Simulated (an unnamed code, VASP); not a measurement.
**TlH3 in two plane-wave programs**

One calculation is typed for both programs; each brings its own data sets. How far apart do they land? The cell is generated by rule, not measured, and may not be a known phase. The cell is taken from a series of runs on this material, whose earlier steps may have relaxed, scaled, displaced or heated it; both programs get it as it stands.

Program: the unnamed code. Level of theory: plane waves, with VASP 6.6.1 beside it; PBEsol. Results are calculated unless marked as measured.

The structure was built from a prototype and need not be the compound's stable phase.

### Step 1. Set-up

It takes space group Pm-3m (No. 221, cubic). The conventional cell has a = 3.896 Å, b = 3.896 Å, c = 3.896 Å, α = 90.00°, β = 90.00°, γ = 90.00°. Nearest to Tl lie 6 H at 1.95 Å. Nearest to H lie 2 Tl at 1.95 Å. Farther neighbours are not listed.

Structure file:

```cif
data_structure
_symmetry_space_group_name_H-M 'P 1'
_symmetry_Int_Tables_number 1
_cell_length_a 3.8957
_cell_length_b 3.8957
_cell_length_c 3.8957
_cell_angle_alpha 90.000
_cell_angle_beta 90.000
_cell_angle_gamma 90.000
_cell_volume 59.12
loop_
_atom_site_label
_atom_site_type_symbol
_atom_site_fract_x
_atom_site_fract_y
_atom_site_fract_z
_atom_site_occupancy
Tl1 Tl 0.00000 0.00000 0.00000 1
H2 H 0.50000 0.00000 0.00000 1
H3 H 0.00000 0.50000 0.00000 1
H4 H 0.00000 0.00000 0.50000 1
```

### Step 2. VASP: zone-centre phonons, PBEsol

Second derivatives magnify differences that forces hide, and they need a tight electronic threshold.

Lines of VASP's logs that name or quote its potential files are left out.

INCAR reads:

```
SYSTEM = TlH3
PREC = Accurate
ENCUT = 500
EDIFF = 1E-08
NELM = 120
ISMEAR = 1
SIGMA = 0.2
LREAL = .FALSE.
ALGO = Normal
GGA = PS
NBANDS = 14
LORBIT = 11
LWAVE = .FALSE.
LCHARG = .FALSE.
ISIF = 2
IBRION = 8
LASPH = .TRUE.
GGA_COMPAT = .FALSE.
KPAR = 2
```

POSCAR reads:

```
TlH3
1.0
    3.8956913668      0.0000000000      0.0000000000
    0.0000000000      3.8956913668      0.0000000000
    0.0000000000      0.0000000000      3.8956913668
Tl H
1 3
Direct
    0.0000000000      0.0000000000      0.0000000000
    0.5000000000      0.0000000000      0.0000000000
    0.0000000000      0.5000000000      0.0000000000
    0.0000000000      0.0000000000      0.5000000000
```

KPOINTS reads:

```
Automatic mesh
0
Gamma
12 12 12
0 0 0
```

PAW data sets: Tl_d and H (PBE family, release 64).

On the command line:

```
> mpirun -np 2 vasp_std
```

Numbers of over 12 decimals in the logs are rounded to 6 here.

Log:

```text
[banner, memory and clock lines left out]
running    2 mpi-ranks, on    1 nodes
 distrk:  each k-point on    1 cores,    2 groups
 distr:  one band on    1 cores,    1 groups

 POSCAR found type information on POSCAR TlH
 POSCAR found :  2 types and       4 ions
|                                                                             |
|               ----> ADVICE to this user running VASP <----                  |
|                                                                             |
|     You enforced a specific xc type in the INCAR file but a different       |
|     [... a line on the potential file left out ...]
|     I HOPE YOU KNOW WHAT YOU ARE DOING!                                     |
|                                                                             |

 LDA part: xc-table for (Slater+PW92), standard interpolation
 POSCAR, INCAR and KPOINTS ok, starting setup
 FFT: planning ... GRIDC
 FFT: planning ... GRID_SOFT
 FFT: planning ... GRID
 WAVECAR not read
 entering main loop
       N       E                     dE             d eps       ncg     rms          rms(c)
DAV:   1     0.539035041439E+02    0.53904E+02   -0.74385E+03  2440   0.938E+02
DAV:   2    -0.962197242379E+01   -0.63525E+02   -0.60882E+02  2862   0.201E+02
DAV:   3    -0.108874404901E+02   -0.12655E+01   -0.12567E+01  2718   0.266E+01
DAV:   4    -0.108958934194E+02   -0.84529E-02   -0.84524E-02  2914   0.239E+00
DAV:   5    -0.108960584400E+02   -0.16502E-03   -0.16502E-03  2904   0.317E-01    0.875E+00
DAV:   6    -0.104608170790E+02    0.43524E+00   -0.45745E-01  2598   0.684E+00    0.559E+00
DAV:   7    -0.103823070357E+02    0.78510E-01   -0.27886E-01  2526   0.407E+00    0.130E+00
DAV:   8    -0.103840734271E+02   -0.17664E-02   -0.30646E-02  2544   0.158E+00    0.208E-01
DAV:   9    -0.103875255582E+02   -0.34521E-02   -0.21596E-03  2472   0.304E-01    0.777E-02
DAV:  10    -0.103880066582E+02   -0.48110E-03   -0.32554E-04  2622   0.115E-01    0.191E-02
DAV:  11    -0.103881235968E+02   -0.11694E-03   -0.13848E-04  2412   0.599E-02    0.974E-03
DAV:  12    -0.103881231543E+02    0.44255E-06   -0.32843E-06  3036   0.152E-02    0.339E-03
DAV:  13    -0.103881241927E+02   -0.10385E-05   -0.16083E-06  2448   0.775E-03    0.721E-04
DAV:  14    -0.103881242186E+02   -0.25885E-07   -0.65277E-08  2940   0.192E-03    0.552E-04
DAV:  15    -0.103881242164E+02    0.22303E-08   -0.25739E-09  2070   0.441E-04
   1 F= -.10388124E+02 E0= -.10388478E+02  d E =0.106243E-02
 Linear response reoptimize wavefunctions to high precision
DAV:   1    -0.103881242105E+02    0.59169E-08   -0.36227E-09  2598   0.505E-04
DAV:   2    -0.103881242105E+02   -0.10687E-10   -0.15698E-10  1956   0.997E-05
 Linear response DOF=           3
 Linear response progress:
  Degree of freedom:   1/  3
       N       E                     dE             d eps       ncg     rms          rms(c)
RMM:   1    -0.336334336355E+00   -0.33633E+00   -0.19162E-01  8304   0.434E+00
RMM:   2    -0.337285529554E+00   -0.95119E-03   -0.39733E-03  8295   0.540E-01    0.769E-02
RMM:   3    -0.337078234031E+00    0.20730E-03   -0.92265E-05  9498   0.791E-02    0.450E-02
RMM:   4    -0.336844352353E+00    0.23388E-03   -0.39157E-05  9180   0.411E-02    0.670E-03
RMM:   5    -0.336852558793E+00   -0.82064E-05   -0.87593E-07  9665   0.679E-03    0.406E-03
RMM:   6    -0.336854479541E+00   -0.19207E-05   -0.81977E-07  8907   0.554E-03    0.599E-04
RMM:   7    -0.336849659161E+00    0.48204E-05   -0.20971E-08  9788   0.106E-03    0.345E-04
RMM:   8    -0.336846781070E+00    0.28781E-05   -0.85956E-09  8725   0.468E-04    0.761E-05
RMM:   9    -0.336847889479E+00   -0.11084E-05   -0.14882E-09 10217   0.104E-04    0.978E-06
RMM:  10    -0.336847963259E+00   -0.73780E-07   -0.11232E-09  9976   0.307E-05    0.320E-06
RMM:  11    -0.336847931294E+00    0.31965E-07   -0.12433E-09 10071   0.976E-06    0.155E-06
RMM:  12    -0.336847947729E+00   -0.16435E-07   -0.89654E-10  8201   0.455E-06    0.156E-07
RMM:  13    -0.336847949151E+00   -0.14218E-08   -0.28780E-10  6504   0.385E-06    0.444E-08
 first order change of Fermi-energy  -0.75177E-03
 force on displaced ion       1 direction 1 :  -5.032  -0.000   0.000
 Linear response progress:
  Degree of freedom:   2/  3
       N       E                     dE             d eps       ncg     rms          rms(c)
RMM:   1    -0.157501098692E-01   -0.15750E-01    0.24045E-02  9435   0.655E-01
RMM:   2    -0.152327818407E-01    0.51733E-03   -0.56689E-04  8515   0.997E-02    0.131E-01
RMM:   3    -0.154586225424E-01   -0.22584E-03   -0.10328E-04  8463   0.566E-02    0.690E-02
RMM:   4    -0.158565421139E-01   -0.39792E-03   -0.64767E-05  8629   0.443E-02    0.957E-03
RMM:   5    -0.159535029280E-01   -0.96961E-04   -0.34255E-06  8849   0.122E-02    0.947E-04
RMM:   6    -0.159513022127E-01    0.22007E-05   -0.49462E-08  9034   0.176E-03    0.495E-04
RMM:   7    -0.159534530407E-01   -0.21508E-05   -0.21401E-08  8522   0.814E-04    0.992E-05
RMM:   8    -0.159536516574E-01   -0.19862E-06   -0.54273E-10  9158   0.124E-04    0.479E-05
RMM:   9    -0.159533960691E-01    0.25559E-06   -0.38935E-10  8446   0.107E-04    0.785E-06
RMM:  10    -0.159534218722E-01   -0.25803E-07   -0.21775E-11  9338   0.202E-05    0.392E-06
RMM:  11    -0.159534215079E-01    0.36431E-09   -0.11694E-11  8807   0.891E-06    0.924E-07
 first order change of Fermi-energy   0.54747E-03
 force on displaced ion       2 direction 1 :  -7.301   0.000  -0.000
 Linear response progress:
  Degree of freedom:   3/  3
       N       E                     dE             d eps       ncg     rms          rms(c)
RMM:   1    -0.147845701044E-01   -0.14785E-01   -0.54320E-03 17195   0.483E-01
RMM:   2    -0.146139719386E-01    0.17060E-03   -0.26889E-04 15111   0.841E-02    0.521E-02
RMM:   3    -0.148460177884E-01   -0.23205E-03   -0.16095E-05 15613   0.199E-02    0.301E-02
RMM:   4    -0.152511216718E-01   -0.40510E-03   -0.22043E-05 15295   0.229E-02    0.209E-03
RMM:   5    -0.152706567635E-01   -0.19535E-04   -0.45882E-07 15883   0.422E-03    0.546E-04
RMM:   6    -0.152701495811E-01    0.50718E-06   -0.13038E-08 15895   0.745E-04    0.229E-04
RMM:   7    -0.152715691802E-01   -0.14196E-05   -0.50431E-09 15534   0.357E-04    0.412E-05
RMM:   8    -0.152715355038E-01    0.33676E-07   -0.30034E-10 16116   0.679E-05    0.161E-05
RMM:   9    -0.152715179309E-01    0.17573E-07   -0.14496E-10 14590   0.416E-05    0.295E-06
RMM:  10    -0.152715299291E-01   -0.11998E-07    0.16160E-11 16265   0.104E-05    0.107E-06
RMM:  11    -0.152715202243E-01    0.97048E-08    0.35769E-11 12909   0.272E-06    0.384E-07
 first order change of Fermi-energy  -0.69720E-04
 force on displaced ion       2 direction 2 :   0.000  -0.871   0.000
 Linear response finished
```

Hardware: 2 MPI ranks of Intel Xeon Platinum 8175M at 2.50GHz (Skylake/Cascade Lake), shared host.

OUTCAR, selected parts (step 2):

```text
ion  position               nearest neighbor table
   1  0.000  0.000  0.000-   2 1.95   3 1.95   4 1.95   4 1.95   3 1.95   2 1.95
   2  0.500  0.000  0.000-   1 1.95   1 1.95
   3  0.000  0.500  0.000-   1 1.95   1 1.95
   4  0.000  0.000  0.500-   1 1.95   1 1.95

  LATTYP: Found a simple cubic cell.
 ALAT       =     3.8956913668

 Subroutine GETGRP returns: Found 48 space group operations
 (whereof 48 operations were pure point group operations)

The static configuration has the point symmetry O_h .

 Found     84 irreducible k-points:

   k-points           NKPTS =     84   k-points in BZ     NKDIM =     84   number of bands    NBANDS=     14

   dimension x,y,z NGX =    28 NGY =   28 NGZ =   28
   dimension x,y,z NGXF=    56 NGYF=   56 NGZF=   56

   ENCUT  =  500.0 eV  36.75 Ry    6.06 a.u.   7.10  7.10  7.10*2*pi/ulx,y,z

   NELECT =      16.0000    total number of electrons

 k-points in reciprocal lattice and weights: Automatic mesh
   0.00000000  0.00000000  0.00000000       0.001
   0.08333333  0.00000000  0.00000000       0.003
   0.16666667  0.00000000  0.00000000       0.003
   0.25000000  0.00000000  0.00000000       0.003
   0.33333333  0.00000000  0.00000000       0.003
   0.41666667  0.00000000  0.00000000       0.003
   0.50000000  0.00000000  0.00000000       0.002
   0.08333333  0.08333333  0.00000000       0.007
   0.16666667  0.08333333  0.00000000       0.014
[...]
0.50000000  0.50000000  0.41666667       0.003
   0.50000000  0.50000000  0.50000000       0.001

 average (electrostatic) potential at core
       1 -87.8925       2 -34.7014       3 -34.7014       4 -34.7014

  Total       -0.0609174     -0.0609174     -0.0609174      0.0000000      0.0000000      0.0000000
  in kB       -1.6508157     -1.6508157     -1.6508157      0.0000000      0.0000000      0.0000000
  external PRESSURE =      -1.6508157 kB  Pullay stress =       0.0000000 kB

  energy-cutoff  :      500.00
  volume of cell :       59.12
      direct lattice vectors                 reciprocal lattice vectors
     3.895691367  0.000000000  0.000000000     0.256693846  0.000000000  0.000000000
     0.000000000  3.895691367  0.000000000     0.000000000  0.256693846  0.000000000
     0.000000000  0.000000000  3.895691367     0.000000000  0.000000000  0.256693846

 POSITION                                       TOTAL-FORCE (eV/Angst)
 -----------------------------------------------------------------------------------
      0.00000      0.00000      0.00000         0.000000      0.000000      0.000000
      1.94785      0.00000      0.00000         0.000000      0.000000      0.000000
      0.00000      1.94785      0.00000         0.000000      0.000000      0.000000
      0.00000      0.00000      1.94785         0.000000      0.000000      0.000000
 -----------------------------------------------------------------------------------
    total drift:                               -0.000000     -0.000000     -0.000000

 Eigenvectors and eigenvalues of the dynamical matrix
 ----------------------------------------------------

   1 f  =   43.295963 THz   272.036561 2PiTHz 1444.197883 cm-1   179.057636 meV
             X         Y         Z           dx          dy          dz
      0.000000  0.000000  0.000000    -0.045938    0.000669    0.000000
      1.947846  0.000000  0.000000     0.973407    0.002305   -0.000000
      0.000000  1.947846  0.000000    -0.158361   -0.014169   -0.000000
      0.000000  0.000000  1.947846    -0.158361    0.002305   -0.000000

   2 f  =   43.295963 THz   272.036561 2PiTHz 1444.197883 cm-1   179.057636 meV
             X         Y         Z           dx          dy          dz
      0.000000  0.000000  0.000000    -0.000000   -0.000000   -0.045943
      1.947846  0.000000  0.000000     0.000000   -0.000000   -0.158378
      0.000000  1.947846  0.000000    -0.000000    0.000000   -0.158378
      0.000000  0.000000  1.947846    -0.000000   -0.000000    0.973510

   3 f  =   43.295963 THz   272.036561 2PiTHz 1444.197883 cm-1   179.057636 meV
             X         Y         Z           dx          dy          dz
      0.000000  0.000000  0.000000     0.000669    0.045938   -0.000000
      1.947846  0.000000  0.000000    -0.014169    0.158361   -0.000000
      0.000000  1.947846  0.000000     0.002305   -0.973407    0.000000
      0.000000  0.000000  1.947846     0.002305    0.158361    0.000000

   4 f  =   13.223536 THz    83.085930 2PiTHz  441.089697 cm-1    54.688128 meV
             X         Y         Z           dx          dy          dz
      0.000000  0.000000  0.000000    -0.000000   -0.000000   -0.000000
      1.947846  0.000000  0.000000     0.000000   -0.564911   -0.317034
      0.000000  1.947846  0.000000    -0.283488    0.000000    0.317034
      0.000000  0.000000  1.947846     0.283488    0.564911    0.000000

   5 f  =   13.223536 THz    83.085930 2PiTHz  441.089697 cm-1    54.688128 meV
             X         Y         Z           dx          dy          dz
      0.000000  0.000000  0.000000    -0.000000   -0.000000   -0.000000
      1.947846  0.000000  0.000000     0.000000    0.348168   -0.074058
      0.000000  1.947846  0.000000    -0.610978    0.000000    0.074058
      0.000000  0.000000  1.947846     0.610978   -0.348168   -0.000000

   6 f  =   13.223536 THz    83.085930 2PiTHz  441.089697 cm-1    54.688128 meV
             X         Y         Z           dx          dy          dz
      0.000000  0.000000  0.000000     0.000000   -0.000000    0.000000
      1.947846  0.000000  0.000000    -0.000000    0.244243   -0.627698
      0.000000  1.947846  0.000000     0.215268    0.000000    0.627698
      0.000000  0.000000  1.947846    -0.215268   -0.244243   -0.000000

   7 f  =   12.914952 THz    81.147035 2PiTHz  430.796421 cm-1    53.411925 meV
             X         Y         Z           dx          dy          dz
      0.000000  0.000000  0.000000     0.110892    0.006421    0.003983
      1.947846  0.000000  0.000000    -0.217339   -0.039609   -0.024572
      0.000000  1.947846  0.000000    -0.684049   -0.012585   -0.024572
      0.000000  0.000000  1.947846    -0.684049   -0.039609   -0.007807

   8 f  =   12.914952 THz    81.147035 2PiTHz  430.796421 cm-1    53.411925 meV
             X         Y         Z           dx          dy          dz
      0.000000  0.000000  0.000000     0.006967   -0.109570   -0.017317
      1.947846  0.000000  0.000000    -0.013654    0.675898    0.106821
      0.000000  1.947846  0.000000    -0.042974    0.214749    0.106821
      0.000000  0.000000  1.947846    -0.042974    0.675898    0.033940

   9 f  =   12.914952 THz    81.147035 2PiTHz  430.796421 cm-1    53.411925 meV
             X         Y         Z           dx          dy          dz
      0.000000  0.000000  0.000000    -0.002926   -0.017526    0.109719
      1.947846  0.000000  0.000000     0.005735    0.108114   -0.676817
      0.000000  1.947846  0.000000     0.018052    0.034351   -0.676817
      0.000000  0.000000  1.947846     0.018052    0.108114   -0.215041

  10 f/i=    0.000198 THz     0.001245 2PiTHz    0.006609 cm-1     0.000819 meV
             X         Y         Z           dx          dy          dz
      0.000000  0.000000  0.000000    -0.411589   -0.903399    0.000642
      1.947846  0.000000  0.000000    -0.028791   -0.063186    0.000045
      0.000000  1.947846  0.000000    -0.028788   -0.063194    0.000045
      0.000000  0.000000  1.947846    -0.028788   -0.063186    0.000045

  11 f/i=    0.000198 THz     0.001245 2PiTHz    0.006609 cm-1     0.000819 meV
             X         Y         Z           dx          dy          dz
      0.000000  0.000000  0.000000     0.903157   -0.411494   -0.022709
      1.947846  0.000000  0.000000     0.063177   -0.028781   -0.001588
      0.000000  1.947846  0.000000     0.063169   -0.028784   -0.001588
      0.000000  0.000000  1.947846     0.063169   -0.028781   -0.001589

  12 f/i=    0.000198 THz     0.001245 2PiTHz    0.006609 cm-1     0.000819 meV
             X         Y         Z           dx          dy          dz
      0.000000  0.000000  0.000000     0.020931   -0.008831    0.992481
      1.947846  0.000000  0.000000     0.001464   -0.000618    0.069417
      0.000000  1.947846  0.000000     0.001464   -0.000618    0.069417
      0.000000  0.000000  1.947846     0.001464   -0.000618    0.069425

 ELASTIC MODULI CONTR FROM IONIC RELAXATION (kBar)
 Direction    XX          YY          ZZ          XY          YZ          ZX
 --------------------------------------------------------------------------------
 XX           0.0000      0.0000      0.0000      0.0000      0.0000      0.0000
 YY           0.0000      0.0000      0.0000      0.0000      0.0000      0.0000
 ZZ           0.0000      0.0000      0.0000      0.0000      0.0000      0.0000
 XY           0.0000      0.0000      0.0000      0.0000      0.0000      0.0000
 YZ           0.0000      0.0000      0.0000      0.0000      0.0000      0.0000
 ZX           0.0000      0.0000      0.0000      0.0000      0.0000      0.0000
 --------------------------------------------------------------------------------
```

(Part 1 of 2 ends here.)

[Lines on the potential files, build, host, timing and source positions are cut from VASP's logs without a mark.]

[Logs are printed without paths, hosts, clocks, repeated set-up lines and the standing remarks that a program may print on its own settings, such as how far it seeks lower states.]

[Hosts, paths, dates, database ids (printed as entryN), source tags and the programs' standing remarks are cut or masked in the printed files.]

[VASP runs that did not converge can be left out without a line of their own.]
